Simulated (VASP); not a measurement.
# OsPbO3 (Pm-3m) in VASP: single point with r2SCAN

Aim: the single point of OsPbO3 with r2SCAN.

Program: VASP 6.6.1. These are calculated values, not measurements. Logs are shortened: lines on timing, memory, paths and dates and some standing lists are left out, and cuts for length are marked.

### 1 The cell of the first run

Symmetry: Pm-3m, No. 221, cubic system. Conventional cell: a = 4.025 Å, b = 4.025 Å, c = 4.025 Å, α = 90.00°, β = 90.00°, γ = 90.00°. Within 2.7 Å of Os (site symmetry m-3m) lie 6 O at 2.01 Å. O (site symmetry 4/mmm) has 2 Os at 2.01 Å within 2.7 Å. Pb (site symmetry m-3m) has 12 O at 2.85 Å and 8 Os at 3.49 Å within 3.8 Å.

### 2 Single point, r2SCAN, collinear spin

POSCAR

```
OsPbO3
1.0
    4.0254058300      0.0000000000      0.0000000000
    0.0000000000      4.0254058300      0.0000000000
    0.0000000000      0.0000000000      4.0254058300
Os O Pb
1 3 1
Direct
    0.0000000000      0.0000000000      0.0000000000
    0.5000000000      0.0000000000      0.0000000000
    0.0000000000      0.5000000000      0.0000000000
    0.0000000000      0.0000000000      0.5000000000
    0.5000000000      0.5000000000      0.5000000000
```

INCAR.step1

```
SYSTEM = OsPbO3
PREC = Accurate ; ENCUT = 660
ISMEAR = 0 ; SIGMA = 0.0966
LREAL = .False. ; LASPH = .True.
NELM = 200 ; ISPIN = 2
MAGMOM = 4 0 0 0 0 ; LMAXMIX = 4
NBANDS = 32 ; ISYM = 0
GGA = PE ; ALGO = Normal
EDIFF = 1E-5 ; LWAVE = .True.
LCHARG = .False. ; GGA_COMPAT = .False.
KPAR = 4
```

INCAR.step2

```
SYSTEM = OsPbO3
PREC = Accurate ; ENCUT = 660
EDIFF = 1E-6 ; ISMEAR = 0
SIGMA = 0.0966 ; LREAL = .False.
LASPH = .True. ; NELM = 200
ALGO = Normal ; ISIF = 2
LWAVE = .False. ; LCHARG = .False.
ISPIN = 2 ; MAGMOM = 4 0 0 0 0
LORBIT = 11 ; LMAXMIX = 4
METAGGA = R2SCAN ; LMIXTAU = .True.
NBANDS = 32 ; ISYM = 0
ISTART = 1 ; GGA_COMPAT = .False.
KPAR = 4
```

KPOINTS

```
regular mesh
0
Gamma
  6 6 6
  0 0 0
```

Potentials or basis: VASP PAW PBE potentials, release 64 (Os, O, Pb_d).

Launch:

```console
$ cat potpaw_PBE.64/Os/POTCAR potpaw_PBE.64/O/POTCAR potpaw_PBE.64/Pb_d/POTCAR > POTCAR
$ cp INCAR.step1 INCAR
$ mpirun -np 4 vasp_std > vasp.out
$ cp INCAR.step2 INCAR
$ mpirun -np 4 vasp_std > vasp.out
```

OUTCAR:

```text
SYSTEM = OsPbO3
   PREC = Accurate
   ENCUT = 660
   EDIFF = 1E-6
   ISMEAR = 0
   LREAL = .False.
   LASPH = .True.
   NELM = 200
   ISIF = 2
   ISPIN = 2
   LORBIT = 11
   METAGGA = R2SCAN
   ISYM = 0
   ISTART = 1

 ion  position               nearest neighbor table
   1  0.000  0.000  0.000-   2 2.01   3 2.01   4 2.01   4 2.01   3 2.01   2 2.01   5 3.49   5 3.49
                             5 3.49   5 3.49   5 3.49   5 3.49   5 3.49   5 3.49
   2  0.500  0.000  0.000-   1 2.01   1 2.01   5 2.85   5 2.85   5 2.85   5 2.85
   3  0.000  0.500  0.000-   1 2.01   1 2.01   5 2.85   5 2.85   5 2.85   5 2.85
   4  0.000  0.000  0.500-   1 2.01   1 2.01   5 2.85   5 2.85   5 2.85   5 2.85
   5  0.500  0.500  0.500-   2 2.85   3 2.85   4 2.85   2 2.85   3 2.85   2 2.85   4 2.85   2 2.85
                             3 2.85   4 2.85   3 2.85   4 2.85   1 3.49   1 3.49   1 3.49   1 3.49

IMPORTANT INFORMATION: All symmetrisations will be switched off!
NOSYMM: (Re-)initialisation of all symmetry stuff for point group C_1.

----------------------------------------------------------------------------------------

                                     Primitive cell

  volume of cell :      65.2272

  direct lattice vectors                    reciprocal lattice vectors
     4.025405830  0.000000000  0.000000000     0.248422157  0.000000000  0.000000000
     0.000000000  4.025405830  0.000000000     0.000000000  0.248422157  0.000000000
     0.000000000  0.000000000  4.025405830     0.000000000  0.000000000  0.248422157

  length of vectors
     4.025405830  4.025405830  4.025405830     0.248422157  0.248422157  0.248422157

  position of ions in fractional coordinates (direct lattice)
     0.000000000  0.000000000  0.000000000
     0.500000000  0.000000000  0.000000000
     0.000000000  0.500000000  0.000000000
     0.000000000  0.000000000  0.500000000
     0.500000000  0.500000000  0.500000000

  ion indices of the primitive-cell ions
   primitive index   ion index
                 1           1
                 2           2
                 3           3
                 4           4
                 5           5

----------------------------------------------------------------------------------------

 KPOINTS: regular mesh

Automatic generation of k-mesh.
 Grid dimensions read from file:
 generate k-points for:    6    6    6

 Generating k-lattice:

  Cartesian coordinates                     Fractional coordinates (reciprocal lattice)
     0.041403693  0.000000000  0.000000000     0.166666667  0.000000000  0.000000000
     0.000000000  0.041403693  0.000000000     0.000000000  0.166666667  0.000000000
     0.000000000  0.000000000  0.041403693     0.000000000  0.000000000  0.166666667

  Length of vectors
     0.041403693  0.041403693  0.041403693

  Shift w.r.t. Gamma in fractional coordinates (k-lattice)
     0.000000000  0.000000000  0.000000000

 Subroutine IBZKPT returns following result:
 ===========================================

 Found    112 irreducible k-points:

 Following reciprocal coordinates:
            Coordinates               Weight
  0.000000  0.000000  0.000000      1.000000
  0.166667  0.000000  0.000000      2.000000
  0.000000  0.166667  0.000000      2.000000
  0.000000  0.000000  0.166667      2.000000
  0.333333  0.000000  0.000000      2.000000
  0.000000  0.333333  0.000000      2.000000
[... 16 lines left out ...]
  0.000000 -0.333333  0.166667      2.000000
 -0.166667  0.000000  0.333333      2.000000
 [... further k-points ...]
   k-points           NKPTS =    112   k-points in BZ     NKDIM =    112   number of bands    NBANDS=     32
   number of dos      NEDOS =    301   number of ions     NIONS =      5
   total plane-waves  NPLWV =  46656
   dimension x,y,z NGX =    36 NGY =   36 NGZ =   36
   dimension x,y,z NGXF=    72 NGYF=   72 NGZF=   72
   ions per type =               1   3   1
   NGX,Y,Z   is equivalent  to a cutoff of  14.87, 14.87, 14.87 a.u.
   NGXF,Y,Z  is equivalent  to a cutoff of  29.74, 29.74, 29.74 a.u.
 SYSTEM =  OsPbO3
   PREC   = accura    normal or accurate (medium, high low for compatibility)
   ISTART =      1    job   : 0-new  1-cont  2-samecut
   ICHARG =      0    charge: 1-file 2-atom 10-const
   ISPIN  =      2    spin polarized calculation?
   LNONCOLLINEAR =      F non collinear calculations
   LSORBIT =      F    spin-orbit coupling
   LASPH  =      T    aspherical Exc in radial PAW
   ENCUT  =  660.0 eV  48.51 Ry    6.96 a.u.   8.43  8.43  8.43*2*pi/ulx,y,z
   NELM   =    200;   NELMIN=  2; NELMDL=  0     # of ELM steps
   EDIFF  = 0.1E-05   stopping-criterion for ELM
   LREAL  =      F    real-space projection
   EDIFFG = 0.1E-04   stopping-criterion for IOM
   NSW    =      0    number of steps for IOM
   IBRION =     -1    ionic relax: 0-MD 1-quasi-New 2-CG
   NFREE  =      0    steps in history (QN), initial steepest desc. (CG)
   ISIF   =      2    stress and relaxation
   ISYM   =      0    0-nonsym 1-usesym 2-fastsym
   POTIM  = 0.5000    time-step for ionic-motion
   TEBEG  =    0.0;   TEEND  =   0.0 temperature during run
   PSTRESS=    0.0 pullay stress
   NELECT =      40.0000    total number of electrons
   NUPDOWN=      -1.0000    fix difference up-down
   EMIN   =  10.00;   EMAX   =-10.00  energy-range for DOS
   EFERMI =   0.00;   METHOD = LEGACY
   ISMEAR =     0;   SIGMA  =   0.10  broadening in eV -4-tet -1-fermi 0-gaus
   EFERMI_NEDOS =   21; number of points for ismear=-14 and -15
   IALGO  =     38    algorithm
   IMIX   =      4    mixing-type and parameters
     AMIX     =   0.40;   BMIX     =  1.00
     AMIX_MAG =   1.60;   BMIX_MAG =  1.00
  volume/ion in A,a.u.               =      13.05        88.04
  Fermi-wavevector in a.u.,A,eV,Ry     =   1.390866  2.628355 26.320566  1.934507
  Thomas-Fermi vector in A             =   2.514760
   LORBIT       =     11    0 simple, 1 ext, 2 COOP (PROOUT), +10 PAW based schemes
   METAGGA = R2SCAN    functional components
   LHFCALC =     F    Hartree Fock is set to
   AEXX    =    0.0000 exact exchange contribution
   IVDW    =     0    specifies the selected vdW correction
   LEPSILON=     F    determine dielectric tensor
   LRPA    =     F    only Hartree local field effects (RPA)
 spin polarized calculation
 Gauss-broadening in eV      SIGMA  =   0.10
  energy-cutoff  :      660.00
  volume of cell :       65.23
 maximum number of plane-waves:      2528
 NGX is ok and might be reduce to    36
   NGX = 17   NGY = 17   NGZ = 17

 number of electron      39.9999996 magnetization       0.0614395

 number of electron      39.9999996 magnetization      -0.0010106

 Free energy of the ion-electron system (eV)
  ---------------------------------------------------
  ext. energy  EPLUGINS =         0.00000000
  ---------------------------------------------------
  free energy    TOTEN  =      -131.79824023 eV

  energy without entropy =     -131.77717181  energy(sigma->0) =     -131.78770602

 E-fermi :   7.1331     XC(G=0): -12.2787

 val. band max:        7.1286056198   @ k =  -0.3333   0.3333   0.3333
 cond. band min:       7.1419284223   @ k =   0.0000   0.0000   0.5000
 fundamental gap:      0.0133228025
 Fermi energy:         7.1331150981

 spin component 1

 k-point     1 :       0.0000    0.0000    0.0000
  band No.  band energies     occupation
      1     -14.3640      1.00000
      2     -13.3286      1.00000
      3     -13.3285      1.00000
      4     -11.1494      1.00000
      5     -11.1494      1.00000
      6     -11.1494      1.00000
[... 24 lines left out ...]
     31      22.2198      0.00000
     32      22.2198      0.00000

 k-point     2 :       0.1667    0.0000    0.0000
  band No.  band energies     occupation
      1     -14.2518      1.00000
      2     -13.3066      1.00000
      3     -13.2658      1.00000
      4     -11.1578      1.00000
      5     -11.1578      1.00000
      6     -11.1486      1.00000
[... 24 lines left out ...]
     31      21.4229      0.00000
     32      21.7371      0.00000

 k-point     3 :       0.0000    0.1667    0.0000
  band No.  band energies     occupation
      1     -14.2518      1.00000
      2     -13.3066      1.00000
      3     -13.2658      1.00000
      4     -11.1578      1.00000
      5     -11.1578      1.00000
      6     -11.1486      1.00000
[... 24 lines left out ...]
     31      21.4229      0.00000
     32      21.7371      0.00000

 k-point     4 :       0.0000    0.0000    0.1667
  band No.  band energies     occupation
      1     -14.2518      1.00000
      2     -13.3066      1.00000
      3     -13.2658      1.00000
      4     -11.1578      1.00000
      5     -11.1578      1.00000
      6     -11.1486      1.00000
[... 654 lines left out ...]
     31      20.5992      0.00000
     32      21.2825      0.00000

 k-point    23 :       0.0000   -0.3333    0.1667
  band No.  band energies     occupation
      1     -13.9281      1.00000
      2     -13.2199      1.00000
      3     -13.0819      1.00000
      4     -11.2012      1.00000
      5     -11.1744      1.00000
      6     -11.1560      1.00000
[... 24 lines left out ...]
     31      20.5993      0.00000
     32      21.2825      0.00000

 k-point    24 :      -0.1667    0.0000    0.3333
  band No.  band energies     occupation
      1     -13.9282      1.00000
      2     -13.2200      1.00000
      3     -13.0818      1.00000
      4     -11.2012      1.00000
      5     -11.1744      1.00000
      6     -11.1560      1.00000
[... 24 lines left out ...]
     31      20.5992      0.00000
     32      21.2825      0.00000

 [... further k-points ...]

 spin component 2

 k-point     1 :       0.0000    0.0000    0.0000
  band No.  band energies     occupation
      1     -14.3641      1.00000
      2     -13.3288      1.00000
      3     -13.3287      1.00000
      4     -11.1494      1.00000
      5     -11.1494      1.00000
      6     -11.1494      1.00000
[... 24 lines left out ...]
     31      22.2197      0.00000
     32      22.2197      0.00000

 k-point     2 :       0.1667    0.0000    0.0000
  band No.  band energies     occupation
      1     -14.2519      1.00000
      2     -13.3068      1.00000
      3     -13.2659      1.00000
      4     -11.1578      1.00000
      5     -11.1578      1.00000
      6     -11.1486      1.00000
[... 24 lines left out ...]
     31      21.4228      0.00000
     32      21.7370      0.00000

 k-point     3 :       0.0000    0.1667    0.0000
  band No.  band energies     occupation
      1     -14.2519      1.00000
      2     -13.3068      1.00000
      3     -13.2659      1.00000
      4     -11.1578      1.00000
      5     -11.1578      1.00000
      6     -11.1486      1.00000
[... 24 lines left out ...]
     31      21.4228      0.00000
     32      21.7370      0.00000

 k-point     4 :       0.0000    0.0000    0.1667
  band No.  band energies     occupation
      1     -14.2519      1.00000
      2     -13.3067      1.00000
      3     -13.2660      1.00000
      4     -11.1578      1.00000
      5     -11.1578      1.00000
      6     -11.1486      1.00000
[... 654 lines left out ...]
     31      20.5992      0.00000
     32      21.2824      0.00000

 k-point    23 :       0.0000   -0.3333    0.1667
  band No.  band energies     occupation
      1     -13.9282      1.00000
      2     -13.2201      1.00000
      3     -13.0820      1.00000
      4     -11.2012      1.00000
      5     -11.1744      1.00000
      6     -11.1560      1.00000
[... 24 lines left out ...]
     31      20.5992      0.00000
     32      21.2825      0.00000

 k-point    24 :      -0.1667    0.0000    0.3333
  band No.  band energies     occupation
      1     -13.9282      1.00000
      2     -13.2200      1.00000
      3     -13.0821      1.00000
      4     -11.2012      1.00000
      5     -11.1744      1.00000
      6     -11.1560      1.00000
[... 24 lines left out ...]
     31      20.5992      0.00000
     32      21.2824      0.00000

 [... further k-points ...]

------------------------ aborting loop because EDIFF is reached ----------------------------------------

  FORCE on cell =-STRESS in cart. coord.  units (eV):
  Direction    XX          YY          ZZ          XY          YZ          ZX
  --------------------------------------------------------------------------------------
  -------------------------------------------------------------------------------------
  Total       -2.6497763     -2.6497252     -2.6497639      0.0000002      0.0000006     -0.0000004
  in kB      -65.0864781    -65.0852243    -65.0861753      0.0000051      0.0000154     -0.0000090
  external PRESSURE =     -65.0859592 kB  Pullay stress =       0.0000000 kB

 VOLUME and BASIS-vectors are now :
 -----------------------------------------------------------------------------
  energy-cutoff  :      660.00
  volume of cell :       65.23
      direct lattice vectors                 reciprocal lattice vectors
     4.025405830  0.000000000  0.000000000     0.248422157  0.000000000  0.000000000
     0.000000000  4.025405830  0.000000000     0.000000000  0.248422157  0.000000000
     0.000000000  0.000000000  4.025405830     0.000000000  0.000000000  0.248422157

 POSITION                                       TOTAL-FORCE (eV/Angst)
 -----------------------------------------------------------------------------------
      0.00000      0.00000      0.00000         0.000027      0.000000     -0.000000
      2.01270      0.00000      0.00000        -0.000026      0.000000      0.000000
      0.00000      2.01270      0.00000        -0.000002     -0.000000     -0.000000
      0.00000      0.00000      2.01270        -0.000000     -0.000000      0.000000
      2.01270      2.01270      2.01270         0.000001      0.000000      0.000000
 -----------------------------------------------------------------------------------
    total drift:                               -0.000001      0.000001     -0.000000

  FREE ENERGIE OF THE ION-ELECTRON SYSTEM (eV)
  ---------------------------------------------------
  free  energy   TOTEN  =      -131.7982402264 eV

  energy  without entropy=     -131.7771718062  energy(sigma->0) =     -131.78770602

 total charge

# of ion       s       p       d       tot
------------------------------------------
    1        0.508   0.735   5.895   7.138
    2        1.558   3.455   0.000   5.013
    3        1.558   3.455   0.000   5.013
    4        1.558   3.455   0.000   5.013
    5        1.528   0.303   9.849  11.680
--------------------------------------------------
tot          6.711  11.402  15.744  33.857

 magnetization (x)

# of ion       s       p       d       tot
------------------------------------------
    1       -0.000   0.000  -0.001  -0.001
    2        0.000  -0.000   0.000  -0.000
    3        0.000  -0.000   0.000  -0.000
    4       -0.000  -0.000   0.000  -0.000
    5        0.000  -0.000   0.000  -0.000
--------------------------------------------------
tot          0.000  -0.000  -0.001  -0.002
```

Wall time 9.1 min (4 MPI ranks of Intel Xeon 6975P-C (Granite Rapids), shared host); peak memory 0.63 GiB.

What came out:

| Property | Result |
| --- | --- |
| Free energy | -131.7982 eV |
| Pressure | -6.5 GPa |
| Band gap on the k mesh | zero (filled and empty bands overlap) |
| Net moment | 0.00 μB per cell |
| Valence electrons inside the program's atomic spheres | Os 7.14; O 5.01; Pb 11.68 |

Caveat: the PAW data sets were made with another functional, which shifts forces and pressure a little; spin-orbit coupling is left out, which moves the levels of the heavy elements.
